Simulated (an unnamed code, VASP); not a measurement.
# BC2NCl2F2 (F-CC-F chair under Cl-BN-Cl chair, AC): VASP beside the unnamed code, part 2 of 2

One calculation is typed for both programs; each brings its own data sets and cutoff. How far apart do they land?  The cell is taken from a series of runs on this material, whose earlier steps may have relaxed or scaled it; both programs get it as it stands.

VASP 6.6.1 and the unnamed code.

So far: The structure; the unnamed code: relaxation, PBE with D3(BJ).

**3. VASP: single point, PBE with D3(BJ)**

Level of this step: PBE with D3(BJ); plane waves and PAW (F, C, Cl, N, B) (VASP).

The same cell, functional, mesh and smearing now go to VASP, with its own data sets and cutoff.

Lines of VASP's logs that name or quote its potential files are left out.

The input, INCAR:

```
SYSTEM = BC2NCl2F2
PREC = Accurate
ENCUT = 520
EDIFF = 1E-06
NELM = 120
ISMEAR = -1
SIGMA = 0.05
LREAL = .FALSE.
ALGO = Normal
GGA = PE
IVDW = 12
NBANDS = 30
LORBIT = 11
LWAVE = .FALSE.
LCHARG = .FALSE.
ISIF = 2
LDIPOL = .TRUE.
IDIPOL = 3
DIPOL = 0.5 0.5 0.495
LVHAR = .TRUE.
LASPH = .TRUE.
GGA_COMPAT = .FALSE.
NELMDL = -8
KPAR = 2
```

The input, POSCAR:

```
BC2NCl2F2
1.0
    2.5327500000      0.0000000000      0.0000000000
   -1.2663750000      2.1934260000      0.0000000000
    0.0000000000      0.0000000000     51.3733330000
F C Cl N B
2 2 2 1 1
Direct
    0.6666666666      0.3333333334      0.4009862471
    0.3333333333      0.6666666667      0.4626265343
    0.6666666666      0.3333333334      0.4268751650
    0.3333333333      0.6666666667      0.4367376164
    0.3333333333      0.6666666667      0.5190760545
    1.0000000000      0.0000000000      0.5990137529
    0.3333333333      0.6666666667      0.5527511131
    1.0000000000      0.0000000000      0.5628081986
```

The input, KPOINTS:

```
Automatic mesh
0
Gamma
18 18 1
0 0 0
```

The projector-augmented-wave data sets are F, C, Cl, N and B (PBE family, release 64).

Launch:

```console
mpirun -np 2 vasp_std
```

Numbers of over 12 decimals in the logs are rounded to 6 here.

The program printed:

```text
[banner, memory and clock lines left out]
running    2 mpi-ranks, on    1 nodes
 distrk:  each k-point on    1 cores,    2 groups
 distr:  one band on    1 cores,    1 groups

 POSCAR found type information on POSCAR F C ClN B
 POSCAR found :  5 types and       8 ions
 LDA part: xc-table for (Slater+PW92), standard interpolation
|                                                                             |
|           W    W    AA    RRRRR   N    N  II  N    N   GGGG   !!!           |
|           W    W   A  A   R    R  NN   N  II  NN   N  G    G  !!!           |
|           W    W  A    A  R    R  N N  N  II  N N  N  G       !!!           |
|           W WW W  AAAAAA  RRRRR   N  N N  II  N  N N  G  GGG   !            |
|           WW  WW  A    A  R   R   N   NN  II  N   NN  G    G                |
|           W    W  A    A  R    R  N    N  II  N    N   GGGG   !!!           |
|                                                                             |
|     One of the lattice vectors is very long (>50 A), but AMIN is rather     |
|     large. This can spoil convergence since charge sloshing might occur     |
|     along the long lattice vector. If problems with convergence are         |
|     observed, try to decrease AMIN to a smaller value (e.g. 0.01).          |
|     Note: This warning only applies if the self-consistency cycle is        |
|     used.                                                                   |
|                                                                             |

 POSCAR, INCAR and KPOINTS ok, starting setup
 FFT: planning ... GRIDC
 FFT: planning ... GRID_SOFT
 FFT: planning ... GRID
 WAVECAR not read
 entering main loop
       N       E                     dE             d eps       ncg     rms          rms(c)
DAV:   1     0.450562598514E+03    0.45056E+03   -0.18807E+04  2436   0.117E+03
DAV:   2     0.136071944783E+02   -0.43696E+03   -0.40693E+03  3278   0.283E+02
DAV:   3    -0.414074903877E+02   -0.55015E+02   -0.54508E+02  2874   0.115E+02
DAV:   4    -0.426118784296E+02   -0.12044E+01   -0.11895E+01  3006   0.191E+01
DAV:   5    -0.426358218218E+02   -0.23943E-01   -0.23868E-01  2926   0.246E+00
DAV:   6    -0.426365889198E+02   -0.76710E-03   -0.76626E-03  3050   0.434E-01
DAV:   7    -0.426366208143E+02   -0.31895E-04   -0.31873E-04  3020   0.768E-02
DAV:   8    -0.426366223759E+02   -0.15616E-05   -0.15612E-05  2840   0.161E-02    0.279E+01
DAV:   9    -0.408573366631E+02    0.17793E+01   -0.52951E+00  2724   0.149E+01    0.153E+01
DAV:  10    -0.433038988270E+02   -0.24466E+01   -0.32101E+01  3178   0.239E+01    0.682E+00
DAV:  11    -0.406038918398E+02    0.27000E+01   -0.25934E+01  3250   0.209E+01    0.244E+00
DAV:  12    -0.405849090368E+02    0.18983E-01   -0.23739E+00  2692   0.624E+00    0.208E+00
DAV:  13    -0.405812967142E+02    0.36123E-02   -0.13688E-01  2798   0.183E+00    0.111E+00
DAV:  14    -0.405464642896E+02    0.34832E-01   -0.34242E-02  2746   0.101E+00    0.953E-01
[...]
DAV:  26    -0.405059553467E+02   -0.78414E-04   -0.17160E-05  2384   0.105E-02    0.566E-03
DAV:  27    -0.405059889465E+02   -0.33600E-04   -0.55881E-06  2312   0.551E-03    0.588E-03
DAV:  28    -0.405059939342E+02   -0.49877E-05   -0.13297E-06  2190   0.515E-03    0.352E-03
DAV:  29    -0.405060080137E+02   -0.14080E-04   -0.13597E-06  2034   0.255E-03    0.372E-03
DAV:  30    -0.405060140431E+02   -0.60293E-05   -0.42149E-07  1942   0.167E-03    0.291E-03
DAV:  31    -0.405060173244E+02   -0.32813E-05   -0.20828E-07  1876   0.113E-03    0.219E-03
DAV:  32    -0.405060200009E+02   -0.26765E-05   -0.15580E-07  1858   0.120E-03    0.670E-04
DAV:  33    -0.405060207532E+02   -0.75228E-06   -0.25513E-08  1656   0.620E-04
   1 F= -.41797383E+02 E0= -.41792235E+02  d E =-.102958E-01
```

Parts of OUTCAR (step 3):

```text
ion  position               nearest neighbor table
   1  0.667  0.333  0.401-   3 1.33
   2  0.333  0.667  0.463-   4 1.33
   3  0.667  0.333  0.427-   1 1.33   4 1.55   4 1.55   4 1.55
   4  0.333  0.667  0.437-   2 1.33   3 1.55   3 1.55   3 1.55
   5  0.333  0.667  0.519-   7 1.73
   6  0.000  0.000  0.599-   8 1.86
   7  0.333  0.667  0.553-   8 1.55   8 1.55   8 1.55   5 1.73
   8  0.000  0.000  0.563-   7 1.55   7 1.55   7 1.55   6 1.86

  LATTYP: Found a hexagonal cell.
 ALAT       =     2.5327500000
 C/A-ratio  =    20.2836178067

 Subroutine GETGRP returns: Found  6 space group operations
 (whereof  6 operations were pure point group operations)

The static configuration has the point symmetry C_3v.

 Found     37 irreducible k-points:

   k-points           NKPTS =     37   k-points in BZ     NKDIM =     37   number of bands    NBANDS=     30

   dimension x,y,z NGX =    20 NGY =   20 NGZ =  384
   dimension x,y,z NGXF=    40 NGYF=   40 NGZF=  768

   ENCUT  =  520.0 eV  38.22 Ry    6.18 a.u.   4.71  4.71 95.52*2*pi/ulx,y,z

   NELECT =      44.0000    total number of electrons

 k-points in reciprocal lattice and weights: Automatic mesh
   0.00000000  0.00000000  0.00000000       0.003
   0.05555556  0.00000000  0.00000000       0.019
   0.11111111  0.00000000  0.00000000       0.019
   0.16666667  0.00000000  0.00000000       0.019
   0.22222222  0.00000000  0.00000000       0.019
   0.27777778  0.00000000  0.00000000       0.019
   0.33333333  0.00000000  0.00000000       0.019
   0.38888889  0.00000000  0.00000000       0.019
   0.44444444  0.00000000  0.00000000       0.019
[...]
0.33333333  0.27777778  0.00000000       0.037
   0.33333333  0.33333333  0.00000000       0.006

 dipolmoment           0.000000      0.000000     -0.018903 electrons x Angstroem

 average (electrostatic) potential at core
       1 -84.2076       2 -84.3980       3 -60.0473       4 -60.0535       5 -98.6379
       6 -97.9083       7 -73.0250       8 -36.3115

 E-fermi :  -0.6788

 k-point     1 :       0.0000    0.0000    0.0000
  band No.  band energies     occupation
    ...
     15      -5.9515      2.00000
     16      -5.9515      2.00000
     17      -4.0022      2.00000
     18      -4.0022      2.00000
     19      -1.9771      2.00000
     20      -0.6127      0.42069
     21      -0.0727      0.00001
     22      -0.0727      0.00001
     23       0.3942      0.00000
     24       0.3942      0.00000
    ...

 k-point     2 :       0.0556    0.0000    0.0000
  band No.  band energies     occupation
    ...
     15      -6.2616      2.00000
     16      -6.0590      2.00000
     17      -4.2443      2.00000
     18      -4.0911      2.00000
     19      -1.9403      2.00000
     20      -0.5030      0.05766
     21      -0.4195      0.01111
     22      -0.1781      0.00009
     23       0.0015      0.00000
     24       0.2956      0.00000
    ...

 k-point     3 :       0.1111    0.0000    0.0000
  band No.  band energies     occupation
    ...
     17      -4.8419      2.00000
     18      -4.3196      2.00000
     19      -2.0483      2.00000
     20      -1.3576      2.00000
     21      -0.9613      1.99299
     22      -0.4673      0.02866
     23       0.0040      0.00000
     24       0.0248      0.00000
     25       2.0589      0.00000
     26       3.1109      0.00000
    ...

 Edisp (eV)   -1.29136

  Total      19.17152    19.17153    12.40630     0.00000     0.00000     0.00000
  in kB     107.62525   107.62526    69.64660     0.00000     0.00000     0.00000
  external pressure =       94.97 kB  Pullay stress =        0.00 kB

  energy-cutoff  :      520.00
  volume of cell :      285.40
      direct lattice vectors                 reciprocal lattice vectors
     2.532750000  0.000000000  0.000000000     0.394827756  0.227953895  0.000000000
    -1.266375000  2.193426000  0.000000000     0.000000000  0.455907790  0.000000000
     0.000000000  0.000000000 51.373333000     0.000000000  0.000000000  0.019465352

 POSITION                                       TOTAL-FORCE (eV/Angst)
 -----------------------------------------------------------------------------------
      1.26637      0.73114     20.60000         0.000000      0.000000     -2.219106
     -0.00000      1.46228     23.76667         0.000000      0.000000      2.356492
      1.26637      0.73114     21.93000         0.000000      0.000000      1.737665
     -0.00000      1.46228     22.43667        -0.000000     -0.000000     -2.003310
     -0.00000      1.46228     26.66667         0.000000      0.000000     -3.400746
      0.00000      0.00000     30.77333         0.000000      0.000000     -0.151146
     -0.00000      1.46228     28.39667        -0.000000      0.000000      3.792039
      0.00000      0.00000     28.91333        -0.000000     -0.000000     -0.111887
 -----------------------------------------------------------------------------------
    total drift:                                0.000001     -0.000003      0.001169

  FREE ENERGIE OF THE ION-ELECTRON SYSTEM (eV)
  ---------------------------------------------------
  free  energy   TOTEN  =       -41.7973827474 eV

  energy  without entropy=      -41.7870869685  energy(sigma->0) =      -41.79223486

 vacuum level on the upper side and lower side of the slab         2.739         3.355

 total charge
# of ion       s       p       d       tot
------------------------------------------
    1        1.754   4.405   0.000   6.159
    2        1.756   4.408   0.000   6.164
    3        0.836   1.710   0.000   2.546
    4        0.836   1.712   0.000   2.548
    5        1.655   3.467   0.000   5.122
    6        1.637   3.559   0.000   5.196
    7        1.232   2.682   0.000   3.914
    8        0.673   1.336   0.000   2.009
--------------------------------------------------
tot         10.380  23.278   0.000  33.658

[... 3 further parts left out ...]
```

**4. Differences**

Known differences besides the PAW data sets themselves: the unnamed code cuts the interaction across the vacuum, VASP repeats the sheet with a dipole correction; the cutoff is 420 eV in the unnamed code and 520 eV in VASP. Total energies have different zeros and are not compared.

Forces (eV/Å; atoms numbered as in POSCAR):

```csv
atom,"unnamed code x, y, z","VASP x, y, z"
F1,"0.000, 0.000, -1.755","0.000, 0.000, -2.219"
F2,"0.000, 0.000, 1.858","0.000, 0.000, 2.356"
C3,"0.000, 0.000, 1.328","0.000, 0.000, 1.738"
C4,"0.000, 0.000, -1.569","0.000, 0.000, -2.003"
Cl5,"0.000, 0.000, -3.625","0.000, 0.000, -3.401"
Cl6,"0.000, 0.000, -0.072","0.000, 0.000, -0.151"
N7,"0.000, 0.000, 4.028","0.000, 0.000, 3.792"
B8,"0.000, 0.000, -0.194","0.000, 0.000, -0.112"
```

The forces differ by 198 meV/Å r.m.s., which is 14.7 % of the r.m.s. force of 1.35 eV/Å (both taken over all components).

**5. Summary of results**

```json
{
  "r.m.s. force difference (single point, PBE with D3(BJ))": "15 % of the r.m.s. force"
}
```

**Reading.** The r.m.s. force difference is 15 % of the r.m.s. force (single point, PBE with D3(BJ)), beyond the 3 % picked in this series as the mark of a large difference. No further run finished for the single point, PBE with D3(BJ) pair, so its cause stays open. 1 further run on this material is not shown. Differences of this kind measure data sets and numerical settings, not the functional's error against experiment.

[Lines on the potential files, build, host, timing and source positions are cut from VASP's logs without a mark.]

[Logs are printed without paths, hosts, clocks, repeated set-up lines and the standing remarks that a program may print on its own settings, such as how far it seeks lower states.]

[Hosts, paths, dates, database ids (printed as entryN), source tags and the programs' standing remarks are cut or masked in the printed files.]
